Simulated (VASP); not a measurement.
Method: PBE GGA, VASP's PBE PAW potentials (set 64) (plane waves; VASP).

The input files of a VASP run:

INCAR:
```
SYSTEM = CaF2
PREC = Accurate
ENCUT = 600
EDIFF = 1E-7
NELM = 100
ALGO = Normal
LREAL = .FALSE.
LASPH = .TRUE.
ISMEAR = 0
SIGMA = 0.05
GGA = PE
LWAVE = .FALSE.
LCHARG = .FALSE.
ISIF = 2
```

POSCAR:
```
CaF2
1
    0.0000000000     2.7994445307     2.7994445307
    2.7580734293     0.0413711014     2.7580734293
    2.7580734293     2.7580734293     0.0413711014
Ca F
1 2
Direct
  0.0000000000   0.0000000000   0.0000000000
  0.2500000000   0.2500000000   0.2500000000
  0.7500000000   0.7500000000   0.7500000000
```

### KPOINTS
```
Automatic mesh
0
Gamma
6 6 6
0 0 0
```

POTCAR, in this order: Ca_sv F (PBE.64 set). Program: vasp_std.

The resulting files:

File OSZICAR:
```
       N       E                     dE             d eps       ncg     rms          rms(c)
DAV:   1     0.239166360369E+03    0.23917E+03   -0.14958E+04  1472   0.170E+03
DAV:   2    -0.806960942954E+01   -0.24724E+03   -0.24219E+03  1888   0.409E+02
DAV:   3    -0.182800031424E+02   -0.10210E+02   -0.10203E+02  1688   0.935E+01
DAV:   4    -0.186471029961E+02   -0.36710E+00   -0.36699E+00  2528   0.138E+01
DAV:   5    -0.186494065120E+02   -0.23035E-02   -0.23035E-02  1688   0.114E+00    0.802E+00
DAV:   6    -0.173127239248E+02    0.13367E+01   -0.73769E+00  1552   0.191E+01    0.315E+00
DAV:   7    -0.173170410413E+02   -0.43171E-02   -0.19482E-01  1968   0.397E+00    0.168E+00
DAV:   8    -0.173355329687E+02   -0.18492E-01   -0.34737E-02  1928   0.234E+00    0.201E-01
DAV:   9    -0.173400149246E+02   -0.44820E-02   -0.82963E-03  1912   0.722E-01    0.137E-01
DAV:  10    -0.173409437645E+02   -0.92884E-03   -0.14619E-03  1816   0.292E-01    0.333E-02
DAV:  11    -0.173409552521E+02   -0.11488E-04   -0.99699E-05  1952   0.894E-02    0.169E-02
DAV:  12    -0.173409626866E+02   -0.74345E-05   -0.24523E-05  1880   0.484E-02    0.343E-03
DAV:  13    -0.173409630341E+02   -0.34750E-06   -0.41591E-06  2160   0.168E-02    0.380E-03
DAV:  14    -0.173409626203E+02    0.41377E-06   -0.92753E-07  1864   0.935E-03    0.667E-04
DAV:  15    -0.173409626149E+02    0.53706E-08   -0.39084E-08  1344   0.204E-03
   1 F= -.17340963E+02 E0= -.17340963E+02  d E =-.285378E-23
```

**OUTCAR**
```
------------------------ aborting loop because EDIFF is reached ----------------------------------------
  FORCE on cell =-STRESS in cart. coord.  units (eV):
  Direction    XX          YY          ZZ          XY          YZ          ZX
  --------------------------------------------------------------------------------------
  Total       -0.0095119     -0.0078308     -0.0078308      0.0000000     -0.2711383      0.0000000
  in kB       -0.3632701     -0.2990675     -0.2990675      0.0000000    -10.3550382      0.0000000
  external PRESSURE =      -0.3204684 kB  Pullay stress =       0.0000000 kB
  volume of cell :       41.95
      direct lattice vectors                 reciprocal lattice vectors
     0.000000000  2.799444531  2.799444531    -0.181285964  0.178606861  0.178606861
     2.758073429  0.041371101  2.758073429     0.181285964 -0.184046664  0.184046664
     2.758073429  2.758073429  0.041371101     0.181285964  0.184046664 -0.184046664
 POSITION                                       TOTAL-FORCE (eV/Angst)
 -----------------------------------------------------------------------------------
      0.00000      0.00000      0.00000         0.000000      0.000000     -0.000000
      1.37904      1.39972      1.39972        -0.063517      0.000000      0.000000
      4.13711      4.19917      4.19917         0.063517     -0.000000     -0.000000
 -----------------------------------------------------------------------------------
    total drift:                                0.000000     -0.000000      0.000000
  FREE ENERGIE OF THE ION-ELECTRON SYSTEM (eV)
  ---------------------------------------------------
  free  energy   TOTEN  =       -17.3409626149 eV

  energy  without entropy=      -17.3409626149  energy(sigma->0) =      -17.34096261
```
(Selected blocks of OUTCAR.)

File OUTCAR:
```
 val. band max:       -1.1273912615   @ k =   0.0000   0.5000   0.5000

 cond. band min:       5.9811840001   @ k =   0.0000   0.0000   0.0000


 Fermi energy:        -0.7869596625

 k-point     1 :       0.0000    0.0000    0.0000
  band No.  band energies     occupation
      1     -37.2903      2.00000
      2     -20.9898      2.00000
      3     -20.2691      2.00000
      4     -18.2336      2.00000
      5     -18.2252      2.00000
      6     -18.2230      2.00000
      7      -3.1590      2.00000
      8      -3.1458      2.00000
      9      -3.1299      2.00000
     10      -1.3916      2.00000
     11      -1.3781      2.00000
     12      -1.3626      2.00000
     13       5.9812      0.00000
     14       7.9254      0.00000
     15       7.9305      0.00000
     16       9.7829      0.00000

 k-point     2 :       0.1667   -0.0000   -0.0000
  band No.  band energies     occupation
      1     -37.2836      2.00000
      2     -21.0428      2.00000
      3     -20.3401      2.00000
      4     -18.2366      2.00000
      5     -18.2343      2.00000
      6     -18.1169      2.00000
      7      -3.0361      2.00000
      8      -3.0186      2.00000
      9      -2.9586      2.00000
     10      -1.6507      2.00000
     11      -1.5034      2.00000
     12      -1.4905      2.00000
     13       6.6438      0.00000
     14       7.9639      0.00000
     15       7.9923      0.00000
     16       9.5706      0.00000

 k-point     3 :       0.3333   -0.0000   -0.0000
  band No.  band energies     occupation
      1     -37.2703      2.00000
      2     -21.0988      2.00000
      3     -20.5319      2.00000
      4     -18.2541      2.00000
      5     -18.2525      2.00000
      6     -17.8876      2.00000
      7      -2.7645      2.00000
      8      -2.7576      2.00000
      9      -2.5743      2.00000
     10      -2.1205      2.00000
     11      -1.7610      2.00000
     12      -1.7558      2.00000
     13       7.8748      0.00000
...
```

The compound is CaF2 in the fluorite structure. This cell was strained or had an atom moved on purpose.
